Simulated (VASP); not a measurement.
OSZICAR of a VASP run on C (graphite):

OSZICAR:
```
       N       E                     dE             d eps       ncg     rms          rms(c)
DAV:   1    -0.329295412639E+05   -0.32930E+05   -0.13548E+06  1592   0.245E+06
DAV:   2    -0.438101609239E+05   -0.10881E+05   -0.10145E+05  2648   0.128E+04
DAV:   3    -0.443390170921E+05   -0.52886E+03   -0.55221E+03  2780   0.446E+03
DAV:   4    -0.445001712992E+05   -0.16115E+03   -0.17145E+03  2716   0.358E+02
DAV:   5    -0.445349748503E+05   -0.34804E+02   -0.34626E+02  2640   0.911E+01    0.109E+01
DAV:   6    -0.376967071438E+07   -0.37251E+07   -0.52056E+05  2760   0.911E+03    0.114E+01
DAV:   7    -0.388950272300E+02    0.37696E+07   -0.31588E+03  1980   0.168E+02    0.457E+00
DAV:   8    -0.398477289596E+02   -0.95270E+00   -0.13702E+01  1860   0.140E+01    0.453E+00
DAV:   9    -0.394458170922E+02    0.40191E+00   -0.61210E+00  1792   0.280E+01    0.456E+00
DAV:  10    -0.406964097074E+02   -0.12506E+01   -0.22601E+00  1644   0.223E+01    0.428E+00
DAV:  11    -0.407152231512E+02   -0.18813E-01   -0.13145E-02  1992   0.111E+00    0.405E+00
DAV:  12    -0.408650599214E+02   -0.14984E+00   -0.61820E-03  1780   0.101E+00    0.354E+00
DAV:  13    -0.410779489920E+02   -0.21289E+00   -0.29513E-02  1756   0.171E+00    0.238E+00
DAV:  14    -0.411578370558E+02   -0.79888E-01   -0.94649E-03  1824   0.115E+00    0.181E+00
DAV:  15    -0.412701648606E+02   -0.11233E+00   -0.82980E-03  1768   0.956E-01    0.123E+00
DAV:  16    -0.413833412345E+02   -0.11318E+00   -0.34352E-02  1700   0.162E+00    0.384E-01
DAV:  17    -0.413821016475E+02    0.12396E-02   -0.43072E-04  1920   0.205E-01    0.389E-01
DAV:  18    -0.414064436094E+02   -0.24342E-01   -0.80486E-03  1664   0.804E-01    0.559E-02
DAV:  19    -0.414020028762E+02    0.44407E-02   -0.12305E-03  1760   0.303E-01    0.205E-01
DAV:  20    -0.414069351180E+02   -0.49322E-02   -0.14236E-03  1596   0.342E-01    0.449E-02
DAV:  21    -0.414066552052E+02    0.27991E-03   -0.42898E-05  1908   0.595E-02    0.651E-02
DAV:  22    -0.414070165261E+02   -0.36132E-03   -0.66008E-05  1668   0.764E-02    0.339E-02
DAV:  23    -0.414070697029E+02   -0.53177E-04   -0.39271E-06  1948   0.204E-02    0.241E-02
DAV:  24    -0.414071290585E+02   -0.59356E-04   -0.91915E-06  1676   0.285E-02    0.118E-02
DAV:  25    -0.414071472509E+02   -0.18192E-04   -0.23714E-06  1880   0.154E-02    0.587E-03
DAV:  26    -0.414071513161E+02   -0.40652E-05   -0.54189E-07  1156   0.763E-03    0.359E-03
DAV:  27    -0.414071530887E+02   -0.17726E-05   -0.40236E-07  1096   0.667E-03    0.142E-03
DAV:  28    -0.414071532492E+02   -0.16052E-06   -0.12374E-07   880   0.374E-03
   1 F= -.41407153E+02 E0= -.41407212E+02  d E =-.414072E+02
       N       E                     dE             d eps       ncg     rms          rms(c)
DAV:   1    -0.414077182821E+02   -0.56519E-03   -0.31757E-02  1512   0.160E+00    0.105E-01
DAV:   2    -0.414071356544E+02    0.58263E-03   -0.65105E-04  1844   0.197E-01    0.637E-02
DAV:   3    -0.414068648346E+02    0.27082E-03   -0.43074E-04  1728   0.186E-01    0.107E-02
DAV:   4    -0.414069859208E+02   -0.12109E-03   -0.15069E-04  1652   0.141E-01    0.758E-03
DAV:   5    -0.414071072978E+02   -0.12138E-03   -0.58744E-05  1560   0.943E-02    0.179E-03
DAV:   6    -0.414071328473E+02   -0.25549E-04   -0.10930E-05  1660   0.386E-02    0.996E-04
DAV:   7    -0.414071365930E+02   -0.37457E-05   -0.15957E-06  1628   0.148E-02    0.836E-04
DAV:   8    -0.414071371228E+02   -0.52974E-06   -0.22989E-07  1092   0.563E-03
   2 F= -.41407137E+02 E0= -.41407196E+02  d E =0.161265E-04
       N       E                     dE             d eps       ncg     rms          rms(c)
DAV:   1    -0.414074501557E+02   -0.31356E-03   -0.84501E-03  1512   0.825E-01    0.540E-02
DAV:   2    -0.414072913024E+02    0.15885E-03   -0.17415E-04  1840   0.102E-01    0.327E-02
DAV:   3    -0.414072154848E+02    0.75818E-04   -0.11242E-04  1740   0.958E-02    0.551E-03
DAV:   4    -0.414072511128E+02   -0.35628E-04   -0.41864E-05  1656   0.738E-02    0.399E-03
DAV:   5    -0.414072858026E+02   -0.34690E-04   -0.15107E-05  1568   0.474E-02    0.921E-04
DAV:   6    -0.414072908978E+02   -0.50952E-05   -0.28225E-06  1644   0.196E-02    0.477E-04
DAV:   7    -0.414072924693E+02   -0.15714E-05   -0.47110E-07  1064   0.831E-03    0.399E-04
DAV:   8    -0.414072924424E+02    0.26833E-07   -0.45301E-08   828   0.261E-03
   3 F= -.41407292E+02 E0= -.41407351E+02  d E =-.139193E-03
       N       E                     dE             d eps       ncg     rms          rms(c)
DAV:   1    -0.414081473500E+02   -0.85488E-03   -0.26054E-02  1520   0.133E+00    0.105E-01
DAV:   2    -0.414077531407E+02    0.39421E-03   -0.63209E-04  1532   0.194E-01    0.584E-02
DAV:   3    -0.414075356727E+02    0.21747E-03   -0.65457E-04  1740   0.187E-01    0.175E-02
DAV:   4    -0.414075602876E+02   -0.24615E-04   -0.14303E-05  1680   0.342E-02    0.187E-02
DAV:   5    -0.414075765182E+02   -0.16231E-04   -0.11814E-06  1212   0.134E-02    0.203E-02
DAV:   6    -0.414075799818E+02   -0.34636E-05   -0.22017E-05  1668   0.449E-02    0.264E-02
DAV:   7    -0.414075838444E+02   -0.38625E-05   -0.13418E-06  1340   0.145E-02    0.215E-02
DAV:   8    -0.414075834602E+02    0.38411E-06   -0.19161E-06  1280   0.159E-02
   4 F= -.41407583E+02 E0= -.41407642E+02  d E =-.291018E-03
       N       E                     dE             d eps       ncg     rms          rms(c)
DAV:   1    -0.414134008745E+02   -0.58170E-02   -0.23088E-01  1520   0.395E+00    0.308E-01
DAV:   2    -0.414099278144E+02    0.34731E-02   -0.55502E-03  1520   0.577E-01    0.172E-01
DAV:   3    -0.414079715805E+02    0.19562E-02   -0.59298E-03  1708   0.559E-01    0.534E-02
DAV:   4    -0.414081507491E+02   -0.17917E-03   -0.12432E-04  1696   0.985E-02    0.582E-02
DAV:   5    -0.414083933084E+02   -0.24256E-03   -0.55179E-05  1620   0.896E-02    0.660E-02
DAV:   6    -0.414083296652E+02    0.63643E-04   -0.76446E-05  1616   0.813E-02    0.731E-02
DAV:   7    -0.414083953086E+02   -0.65643E-04   -0.10825E-04  1788   0.102E-01    0.139E-01
DAV:   8    -0.414083971375E+02   -0.18289E-05   -0.57969E-05  1684   0.801E-02    0.103E-02
DAV:   9    -0.414084334875E+02   -0.36350E-04   -0.70039E-05  1708   0.732E-02    0.895E-02
DAV:  10    -0.414084336314E+02   -0.14389E-06   -0.14289E-05  1584   0.338E-02    0.379E-02
DAV:  11    -0.414084338122E+02   -0.18073E-06   -0.35230E-06  1764   0.167E-02
   5 F= -.41408434E+02 E0= -.41408494E+02  d E =-.114137E-02
       N       E                     dE             d eps       ncg     rms          rms(c)
DAV:   1    -0.414298679270E+02   -0.21434E-01   -0.91088E-01  1524   0.782E+00    0.619E-01
DAV:   2    -0.414159845022E+02    0.13883E-01   -0.22001E-02  1520   0.115E+00    0.346E-01
DAV:   3    -0.414078192278E+02    0.81653E-02   -0.23967E-02  1700   0.112E+00    0.107E-01
DAV:   4    -0.414087632975E+02   -0.94407E-03   -0.52993E-04  1688   0.205E-01    0.115E-01
DAV:   5    -0.414095959675E+02   -0.83267E-03   -0.85404E-05  1640   0.109E-01    0.126E-01
DAV:   6    -0.414096578456E+02   -0.61878E-04   -0.44667E-04  1616   0.190E-01    0.164E-01
DAV:   7    -0.414098577948E+02   -0.19995E-03   -0.18895E-04  1824   0.147E-01    0.190E-01
DAV:   8    -0.414098376165E+02    0.20178E-04   -0.13513E-04  1680   0.130E-01    0.840E-03
DAV:   9    -0.414099719203E+02   -0.13430E-03   -0.16758E-04  1696   0.115E-01    0.130E-01
DAV:  10    -0.414099781008E+02   -0.61805E-05   -0.33699E-05  1568   0.530E-02    0.459E-02
DAV:  11    -0.414099788930E+02   -0.79222E-06   -0.73013E-06  1728   0.235E-02
   6 F= -.41409979E+02 E0= -.41410040E+02  d E =-.268645E-02
       N       E                     dE             d eps       ncg     rms          rms(c)
DAV:   1    -0.414905421306E+02   -0.80564E-01   -0.35035E+00  1524   0.153E+01    0.121E+00
DAV:   2    -0.414365360385E+02    0.54006E-01   -0.84739E-02  1524   0.226E+00    0.679E-01
DAV:   3    -0.414015381548E+02    0.34998E-01   -0.96317E-02  1704   0.225E+00    0.216E-01
DAV:   4    -0.414058782734E+02   -0.43401E-02   -0.24148E-03  1656   0.434E-01    0.231E-01
DAV:   5    -0.414105642919E+02   -0.46860E-02   -0.44435E-04  1604   0.263E-01    0.254E-01
DAV:   6    -0.414113528352E+02   -0.78854E-03   -0.20805E-03  1624   0.447E-01    0.237E-01
DAV:   7    -0.414117680236E+02   -0.41519E-03   -0.73988E-04  1796   0.267E-01    0.350E-01
DAV:   8    -0.414122346138E+02   -0.46659E-03   -0.38914E-04  1636   0.212E-01    0.696E-02
DAV:   9    -0.414123191242E+02   -0.84510E-04   -0.48370E-04  1664   0.197E-01    0.137E-01
DAV:  10    -0.414124549035E+02   -0.13578E-03   -0.75820E-05  1544   0.935E-02    0.503E-02
DAV:  11    -0.414124605749E+02   -0.56714E-05   -0.90659E-06  1768   0.281E-02    0.177E-02
DAV:  12    -0.414124612365E+02   -0.66165E-06   -0.84044E-07  1208   0.116E-02
   7 F= -.41412461E+02 E0= -.41412525E+02  d E =-.516879E-02
```

Which electronic solver shows in the log?

It is blocked Davidson (ALGO = Normal, or the opening steps of other solvers). The INCAR had ALGO = Normal.

Can the final energy be trusted as converged?

Only electronically. Self-consistency was reached, but the cell hasn't settled: from the third ionic step on, the energy falls by more at each step as the layers drift apart (c grows from 7.40 to 7.78 Å in this run). The forces on the atoms vanish by symmetry, so the force threshold doesn't show that the layer spacing is at its minimum. The run stopped with EDIFF = 1E-6, NELM = 100, NSW = 60 and EDIFFG = -0.02 after 7 ionic steps (revTPSS meta-GGA, plane waves, VASP's PBE PAW potentials (set 64)). Energy and stress use the plane-wave basis of the starting cell. Without a dispersion term in the relaxation, distances and binding between the weakly bound layers, chains or molecules are unreliable, and so is what depends on them.

The compound is C in the graphite structure. This run relaxes it. Symmetry was kept, so distortions that lower it aren't found. The start is the result of an earlier pass.
